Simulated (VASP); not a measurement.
Wanted: the native input for a VASP 6.6.1 run.

| Item | Value |
| --- | --- |
| Task | single point |
| Functional | PBE |
| Potentials or basis | VASP PAW PBE potentials, release 64 (Ga_d, F) |
| Cutoff | 520 eV |
| k mesh | 9 × 9 × 9 |
| Occupations | fermi-dirac, width 0.05 eV |
| Spin | no spin polarisation |
| Further INCAR settings | ALGO = Normal; EDIFF = 1e-07; NBANDS = 28 |

The structure of GaF lies in POSCAR:

```
GaF
1.0
   -1.7471837800      2.4941550300      2.9531248400
    1.7471837800     -2.4941550300      2.9531248400
    1.7471837800      2.4941550300     -2.9531248400
Ga F
2 2
Direct
    0.2562639300      0.2562639300      0.0000000000
    0.7437360700      0.7437360700      0.0000000000
    0.6268826700      0.0000000000      0.6268826700
    0.3731173300      0.0000000000      0.3731173300
```

The cell was built by a generator and needn't be a form met in nature.

One way to write it, as run:

INCAR

```
SYSTEM = GaF
PREC = Accurate
ENCUT = 520
EDIFF = 1E-7
ISMEAR = -1
SIGMA = 0.05
LREAL = .False.
LASPH = .True.
NELM = 80
ALGO = Normal
ISIF = 2
LWAVE = .False.
LCHARG = .False.
GGA = PE
NBANDS = 28
```

KPOINTS

```
Automatic mesh
0
Gamma
  9 9 9
  0 0 0
```

Potentials or basis: VASP PAW PBE potentials, release 64 (Ga_d, F).

Launch:

```console
$ cat potpaw_PBE.64/Ga_d/POTCAR potpaw_PBE.64/F/POTCAR > POTCAR
$ mpirun -np 1 vasp_std > vasp.out
```

It gave:

```json
{"Pressure": "67.2 GPa", "Largest force": "25.043 eV/Å", "Band gap on the k mesh": "none (metal or under the smearing width)"}
```

Caveat: the pressure on the cell as given is tens of GPa; forces of over 1 eV/Å show positions far from the minimum, so gaps and moduli don't describe the material at rest.

Run time: 2.5 min on 1 thread of Intel(R) Xeon(R) Platinum 8488C (Sapphire Rapids), on a shared host, peak memory 0.28 GiB.
